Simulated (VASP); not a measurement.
# VASP 6.6.1 run: CdCl2

INCAR

```
NSW = 0
ISIF = 2
LREAL = .TRUE.
ISMEAR = -1
LASPH = .TRUE.
NBANDS = 20
EDIFF = 1E-7
PREC = Accurate
NELM = 120
GGA = PE
IBRION = -1
ENCUT = 520
SIGMA = 0.02
LCHARG = .FALSE.
LWAVE = .FALSE.
```

KPOINTS

```
KPOINTS created by Atomic Simulation Environment
0
Gamma
8 8 8
0 0 0
```

POSCAR

```
Cd Cl
 1.0000000000000000
     0.0000000000000000    3.2615262900137894    3.2615262900137894
     3.2615262900137894   -0.0000000000000000    3.2615262900137894
     3.2615262900137894    3.2615262900137894    0.0000000000000000
 Cd  Cl
   1   2
Cartesian
 -0.0000000000000000  0.0000000000000000 -0.0000000000000000
  1.6307631450068945  1.6307631450068945  1.6307631450068945
  4.8922894350206834  4.8922894350206834  4.8922894350206834
```

The recommended PBE PAW datasets give the neutral cell 26 valence electrons.

Command

```
mpirun -np 1 vasp_std
```

Problem. How does this run end, and what does it give?

Solution. It converged. Results: gap between bands v and c on the k mesh 1.53 eV; least direct gap on the k mesh 2.41 eV; pressure 2.2 GPa. Band v is the last that the valence electrons fill when counted band by band, and c is the next.

OSZICAR

```
N       E                     dE             d eps       ncg     rms          rms(c)
DAV:   1     0.185166301092E+03    0.18517E+03   -0.12984E+04  1176   0.119E+03
DAV:   2     0.367913436806E+01   -0.18149E+03   -0.17464E+03  1408   0.282E+02
DAV:   3    -0.772850151036E+01   -0.11408E+02   -0.11364E+02  1356   0.734E+01
DAV:   4    -0.784496656199E+01   -0.11647E+00   -0.11643E+00  1360   0.768E+00
DAV:   5    -0.784666654629E+01   -0.17000E-02   -0.17000E-02  1420   0.942E-01    0.698E+00
DAV:   6    -0.706648060464E+01    0.78019E+00   -0.11937E+00  1440   0.137E+01    0.568E+00
DAV:   7    -0.699998159597E+01    0.66499E-01   -0.37591E-01  1296   0.429E+00    0.307E+00
DAV:   8    -0.699767957808E+01    0.23020E-02   -0.60374E-02  1340   0.264E+00    0.533E-01
DAV:   9    -0.699641372097E+01    0.12659E-02   -0.11185E-02  1312   0.124E+00    0.199E-01
DAV:  10    -0.699636571536E+01    0.48006E-04   -0.10527E-03  1300   0.309E-01    0.457E-02
DAV:  11    -0.699639669320E+01   -0.30978E-04   -0.27157E-04  1316   0.148E-01    0.406E-02
DAV:  12    -0.699639899974E+01   -0.23065E-05   -0.33122E-05  1328   0.416E-02    0.112E-02
DAV:  13    -0.699639835588E+01    0.64386E-06   -0.40202E-06  1352   0.204E-02    0.451E-03
DAV:  14    -0.699639875204E+01   -0.39617E-06   -0.83022E-07  1256   0.652E-03    0.226E-03
DAV:  15    -0.699639871872E+01    0.33320E-07   -0.13032E-08   828   0.858E-04
   1 F= -.69963987E+01 E0= -.69963987E+01  d E =-.351017E-11
```

On sound settings PBE gives a gap of 1.53 eV on its mesh and a pressure of 1.7 GPa for the intended cell.

Time and hardware: the VASP run behind this (3 atoms in its input) took 45 s of wall time on one MPI rank of Intel Xeon Platinum 8488C. The host was shared, so the time is rough.
